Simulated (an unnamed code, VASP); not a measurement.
# BeHg in two plane-wave programs, part 2 of 2

One calculation is typed for both programs; each brings its own data sets. How far apart do they land? The cell is generated by rule, not measured, and may not be a known phase. The cell is taken from a series of runs on this material, whose earlier steps may have relaxed, scaled, displaced or heated it; both programs get it as it stands.

VASP 6.6.1 and the unnamed code.

So far: Set-up; VASP: zone-centre phonons, PBEsol.

The structure was built from a prototype and need not be the compound's stable phase.

## 3. The unnamed code: zone-centre phonons, PBEsol

Level of this step: the unnamed code beside VASP: Kohn-Sham DFT, plane waves, PBEsol (unnamed code).

Unnamed-code runs on norm-conserving files, of PseudoDojo where its log says so.

The same cell, functional, mesh and smearing now go to the unnamed code, which takes its cutoff from its data sets.

Contents of input.yaml:

```yaml
crystal:
  lattice:
    - [3.930428088, 0.0, 0.0]
    - [0.0, 3.062490549, 0.0]
    - [0.0, 0.0, 4.9808246029]
  atoms:
    - { symbol: Be, position: [0.25, 0.5, 0.8608546802] }
    - { symbol: Be, position: [0.75, 0.5, 0.1391453198] }
    - { symbol: Hg, position: [0.75, 0.0, 0.7142880395] }
    - { symbol: Hg, position: [0.25, 0.0, 0.2857119605] }
kpoints:
  mp_grid: { grid: [10, 12, 8] }
hamiltonian:
  xc: pbesol
  pseudopotentials: { kind: nc, accuracy: standard }
scf:
  occupations: { method: methfessel_paxton, width: 0.15 }
output:
  eigenvalues: true
phonons:
  method: dfpt
```

Launch:

```sh
$ dft run input.yaml --threads 4 --pin off --max-ram 7168MiB --backend cpu --events-out ev --progress --plain --runs-dir out
```

Numbers of over 12 decimals in the logs are rounded to 6 here.

The program printed:

```text
zone centre: on kpoints.mp_grid the ground state, and the responses unless they are solved on pairs of k-points, stand on 210 of the mesh's 960 k-points, reduced under 4 symmetry operations, with k and −k counted as one. Each operation leaves every solved displacement unchanged or reverses it
Engine: dft, aarch64-unknown-linux-gnu
Pseudopotentials: kind: nc
Pseudopotential: Be, nc, valence charge 4, recommended cutoff 1197.300995 eV (normal), Be.nc.paw (PseudoDojo's, or run here from an input of PseudoDojo's; its table is named by hamiltonian.pseudopotentials.accuracy)
Pseudopotential: Hg, nc, valence charge 20, recommended cutoff 897.975746 eV (normal), Hg.nc.paw (PseudoDojo's, or run here from an input of PseudoDojo's; its table is named by hamiltonian.pseudopotentials.accuracy)
Functional definition: PBEsol
  exchange = pbesol_x
  correlation = pbesol_c
Crystal: 4 atoms, lattice volume = 59.954 Å³
Basis set: ecut = 1197.300995 eV, 5643 PW (Γ), exchange–correlation on 96×72×120 points (8 copies of the dense FFT grid, shifted against one another)
Bands: 29, of which v1, the nominal top of the filled ones, is band 24 counted from 1 (23 counted from 0)
Symmetry: 8 space group operations
k-points: 210 of 960 (irreducible under 4 space group operations, time reversal used)
Non-local potential: Be, projectors of the file, l = 0: 2, l = 1: 2
Non-local potential: Hg, projectors of the file, l = 0: 2, l = 1: 2, l = 2: 2, l = 3: 1
Initial density: superposition of atomic densities (chi_scale 0.1, normalization cell, long waves kept (reshape's long-wave potential 0.02 eV rms))
Initial wavefunctions: pseudopotential atomic-orbital guess
Functional: x = pbesol(κ = 0.804, μ = 0.123457), c = pbesol(β = 0.046)
SCF iter   1: F=—  HF=-9820.196239 eV  |F-HF|=—  |Δ(HF+E_count)|=         —  Δρ=7.27e-2  dr2=6.65e0  ethr=3.10e-3  ⟨swp⟩=7.1  Hψ=30484  notcnv=0
preconditioner: auto → Kerker (q_TF=auto, 2.629 Å⁻¹)  [metal: Δε(μ)=0.021 eV  Ē_g=9.298 eV  σ=0.150 eV  W_gap=0.12  n_scr=20 (ndim 8)  ℏωp=25.4 eV  f_vac=0.000  D(μ)=0.77/eV (n_scr^D=2)]
SCF iter   2: F=—  HF=-9818.783529 eV  |F-HF|=—  |Δ(HF+E_count)|=    1.41e0  S|Δr|=    0.00e0  Δρ=3.43e-2  dr2=1.68e0  ethr=3.10e-3  ⟨swp⟩=3.0  Hψ=12055  notcnv=0  defer=145
SCF iter   3: F=—  HF=-9818.325566 eV  |F-HF|=—  |Δ(HF+E_count)|=   4.58e-1  S|Δr|=    0.00e0  Δρ=8.32e-3  dr2=1.23e-1  ethr=3.10e-3  ⟨swp⟩=3.0  Hψ=9404  notcnv=0  defer=145
SCF iter   4: F=—  HF=-9818.298641 eV  |F-HF|=—  |Δ(HF+E_count)|=   2.69e-2  S|Δr|=    0.00e0  Δρ=2.59e-3  dr2=3.95e-3  ethr=2.56e-4  ⟨swp⟩=2.2  Hψ=9116  notcnv=0  defer=143
SCF iter   5: F=—  HF=-9818.297469 eV  |F-HF|=—  |Δ(HF+E_count)|=   1.17e-3  S|Δr|=    0.00e0  Δρ=1.03e-3  dr2=5.69e-4  ethr=8.22e-6  ⟨swp⟩=2.0  Hψ=11774  notcnv=0  defer=141
SCF iter   6: F=—  HF=-9818.297345 eV  |F-HF|=—  |Δ(HF+E_count)|=   1.24e-4  S|Δr|=    0.00e0  Δρ=4.14e-4  dr2=1.18e-4  ethr=1.19e-6  ⟨swp⟩=2.6  Hψ=10122  notcnv=0  defer=141
SCF iter   7: F=—  HF=-9818.297320 eV  |F-HF|=—  |Δ(HF+E_count)|=   2.54e-5  S|Δr|=    0.00e0  Δρ=2.14e-4  dr2=2.32e-5  ethr=2.45e-7  ⟨swp⟩=2.9  Hψ=14149  notcnv=0  defer=141
SCF iter   8: F=—  HF=-9818.297320 eV  |F-HF|=—  |Δ(HF+E_count)|=   1.59e-7  S|Δr|=    0.00e0  Δρ=4.37e-5  dr2=9.38e-7  ethr=4.83e-8  ⟨swp⟩=3.1  Hψ=11397  notcnv=0  defer=141
SCF iter   9: F=—  HF=-9818.297261 eV  |F-HF|=—  |Δ(HF+E_count)|=   5.92e-5  S|Δr|=    0.00e0  Δρ=7.53e-6  dr2=3.07e-8  ethr=1.95e-9  ⟨swp⟩=2.8  Hψ=11513  notcnv=0  defer=141
SCF iter  10: F=—  HF=-9818.297261 eV  |F-HF|=—  |Δ(HF+E_count)|=   7.48e-9  S|Δr|=    0.00e0  Δρ=1.05e-6  dr2=6.07e-10  ethr=6.39e-11  ⟨swp⟩=2.3  Hψ=11457  notcnv=0  defer=141
SCF iter  11: F=—  HF=-9818.297261 eV  |F-HF|=—  |Δ(HF+E_count)|=  6.55e-11  S|Δr|=    0.00e0  Δρ=2.16e-7  dr2=1.82e-11  ethr=1.27e-12  ⟨swp⟩=2.9  Hψ=12422  notcnv=0  defer=141
SCF iter  12: F=-9818.297261 eV  HF=-9818.297261 eV  |F-HF|=3.64e-12  |Δ(HF+E_count)|=  1.82e-12  S|Δr|=    0.00e0  Δρ=4.74e-8  dr2=1.17e-12  ethr=1.00e-12  ⟨swp⟩=13.4  Hψ=43046  notcnv=0
SCF 1 converged in 12 iterations: F = -9818.297261 eV  dr2 = 1.17e-12
DFPT response loops at Γ: preconditioner auto → Kerker (q_TF=auto, 2.629 Å⁻¹) (partly filled bands, converged f_vac=0.000); β = 1.00, the filter's whole step (`scf.mixing.beta` (0.50) is not read by the response loops under this deck's `scf.mixing.preconditioner`; to damp them name `kerker` or `kerker_dos`, under which they read `scf.mixing.beta`, and type it under 1.00, their step now; both keys bind the ground state too); Broyden in place of MSR1
SCF converged after 12 iterations
Stability not checked: this state was not tested for a lower state beside it, because cold or Methfessel-Paxton smearing, or corrected tetrahedra, fill the levels in a way that the test cannot read (fill_not_monotonic; see scf.lower_state_search)
Free energy (F): -9818.297261 eV
Harris-Foulkes:  -9818.297261 eV  (|F-HF|=3.64e-12)
Internal energy: -9818.296023 eV  (E = F + TS)
E sigma→0 (E₀):  -9818.296951 eV
Entropy (-TS):   -0.001238 eV (-0.310 meV/atom)
Fermi energy:    14.954682 eV
--- Per-component energies (eV) ---
  E_band       = -1121.394863
  E_kinetic    = 3050.668715
  E_local      = -7282.979036  (includes V_loc(G=0)·N_el)
  E_nonlocal   = -224.162570
  E_hartree    = 2301.747201
  E_xc         = -1622.033756
  E_vxc        = -1268.416334  (∫ρ·V_xc dr)
  E_ewald      = -6041.536577
  E_smearing   = -0.001238  (= −TS)
  E_closure    = 0.000000  (closes the sum)
  Σ components = -9818.297261   (vs F -9818.297261, Δ=0.00e0)
--- Band table (eV; the first three rows and the last of 210) ---
  k-point 0: bands = [... 20 lower, 8.1224, 11.0055, 11.3301, 12.8293, 17.9903, 18.0255, 18.6453, 20.1259, ... 1 higher]
  k-point 1: bands = [... 20 lower, 8.0038, 9.7138, 12.7978, 13.0136, 18.0023, 18.1452, 18.2847, 19.8605, ... 1 higher]
  k-point 2: bands = [... 20 lower, 7.7085, 8.5194, 13.5013, 14.5348, 17.4844, 18.0398, 18.4731, 19.4338, ... 1 higher]
  k-point 209: bands = [... 20 lower, 11.8309, 11.8309, 12.0546, 12.0546, 13.2557, 13.2557, 16.6866, 16.6866, ... 1 higher]
--- Phonons (Γ-DFPT): 6 representative perturbations + reference, on 210 of 960 k-points (Σ response iterations 24) ---
  k mesh reduced under 4 symmetry operations, with k and −k counted as one. Each operation leaves every solved displacement unchanged or reverses it
  ASR residual: 7.820e-5 → 0.000e0 eV/Å²; symmetrization residual: 8.822e-6 eV/Å²
  ASR residual per site (eV/Å²): 1.69e-5 1.69e-5 7.82e-5 7.82e-5
  Γ frequencies (cm⁻¹): -14.12 0.00 0.00 0.00 78.65 100.15 223.83 236.56 268.77 277.69 325.65 435.68
  non-analytic LO–TO correction: not included (Born effective charges unavailable; polar crystals: no LO–TO splitting at Γ)
```

Run time: 4 min. Hardware: 4 threads of Arm Neoverse V2, shared host.

## 4. Comparison

Known differences besides the potentials themselves: the data sets hold 48 valence electrons in the unnamed code (on norm-conserving files, of PseudoDojo where its log says so) and 28 in VASP; the cutoff is 1197.3 eV in the unnamed code and 600 eV in VASP. Total energies have different zeros and are not compared.

The two programs side by side:

```csv
quantity,unnamed code,VASP,difference
"optical mode 1 (imaginary, printed as negative) (cm⁻¹)",-14.1,-14.8,+0.7
optical mode 2 (cm⁻¹),78.7,80.7,-2.59 %
optical mode 3 (cm⁻¹),100.2,102.5,-2.32 %
optical mode 4 (cm⁻¹),223.8,226.8,-1.32 %
optical mode 5 (cm⁻¹),236.6,239.0,-1.01 %
optical mode 6 (cm⁻¹),268.8,270.4,-0.60 %
optical mode 7 (cm⁻¹),277.7,280.3,-0.91 %
optical mode 8 (cm⁻¹),325.6,328.4,-0.83 %
optical mode 9 (cm⁻¹),435.7,439.2,-0.79 %
```

Modes are paired by rising frequency, not by their patterns, so a pair may set unlike modes beside each other; they are those without the splitting of longitudinal modes.

## 5. Summary of results

| Property | Result |
| --- | --- |
| r.m.s. difference of the optical zone-centre modes, each program's sorted by frequency (zone-centre phonons, PBEsol) | 2.5 cm⁻¹ |
| difference in optical mode 2 (zone-centre phonons, PBEsol) | -2.6 % |

What this shows: The r.m.s. difference of the optical zone-centre modes, each program's sorted by frequency is 2.5 cm⁻¹ (zone-centre phonons, PBEsol). The data sets hold unlike numbers of valence electrons (48 in the unnamed code and 28 in VASP), so part of the differences may come from the potentials. Among the rows given in per cent, the largest difference of the zone-centre phonons, PBEsol pair is in optical mode 2, -2.6 %. How closely two codes agree says nothing of how well the functional describes the real material.

[Lines on the potential files, build, host, timing and source positions are cut from VASP's logs without a mark.]

[Logs are printed without paths, hosts, clocks, repeated set-up lines and the standing remarks that a program may print on its own settings, such as how far it seeks lower states.]

[Hosts, paths, dates, database ids (printed as entryN), source tags and the programs' standing remarks are cut or masked in the printed files.]

[VASP runs that did not converge can be left out without a line of their own.]
